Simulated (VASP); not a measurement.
An input for the unnamed code (written as the equivalent of a VASP run, and not itself run):

Unnamed-code input:
```yaml
crystal:
  lattice:
    - [0.0000000, 2.1678028, 2.1678028]
    - [2.1896998, -0.0218970, 2.1896998]
    - [2.1896998, 2.1896998, -0.0218970]
  atoms:
    - { symbol: Si, position: [0.0000000, 0.0000000, 0.0000000] }
    - { symbol: C, position: [0.2500000, 0.2500000, 0.2500000] }
kpoints:
  mp_grid: { grid: [10, 10, 10] }
hamiltonian:
  xc: pbe
  pseudopotentials: { kind: paw }
scf:
  occupations: { method: gaussian, width: 0.05 }
  max_iter: 100
relax:
  max_steps: 30
  f_tol: 0.01
output: { forces: true, stress: true, eigenvalues: true }
```

### Question
Write the VASP files for the same calculation (PBE).

### Answer
This is not unique; one that fits is 
INCAR:
```
# general
SYSTEM  =  SiC
PREC    =  Accurate
ENCUT   =  600   # plane-wave cut-off (eV)
LREAL   =  .False.   # projection in real space or not
LASPH   =  .True.   # aspherical one-centre terms

# electronic loop
EDIFF   =  1E-7   # SCF stop (eV)
NELM    =  100
ALGO    =  Normal   # blocked Davidson

# smearing
ISMEAR  =  0   # Gaussian
SIGMA   =  0.05

# functional
GGA     =  PE

# ions
IBRION  =  2   # conjugate gradients
NSW     =  30   # most ionic steps
ISIF    =  2   # forces and stress, cell fixed
EDIFFG  =  -0.01

# output
LWAVE   =  .False.
LCHARG  =  .False.
```

**POSCAR**
```
SiC
1
    0.0000000000     2.1678028059     2.1678028059
    2.1896998039    -0.0218969980     2.1896998039
    2.1896998039     2.1896998039    -0.0218969980
Si C
1 1
Direct
  0.0000000000   0.0000000000   0.0000000000
  0.2500000000   0.2500000000   0.2500000000
```

KPOINTS:
```
Automatic mesh
0
Gamma
10 10 10
0 0 0
```

POTCAR, in this order: Si C (PBE.64 set). Program: vasp_std.

The two are equivalent in intent, not identical: each code has its own PAW files, so the cut-off isn't converted (ENCUT is set for VASP's; basis.ecutwfc is left out, and the unnamed code then takes the one that its files recommend); the unnamed code stops its SCF on the density residual and VASP on the energy change (EDIFF).

The compound is SiC in the zinc blende structure. This cell was strained or had an atom moved on purpose. Symmetry was kept, so distortions that lower it aren't found.
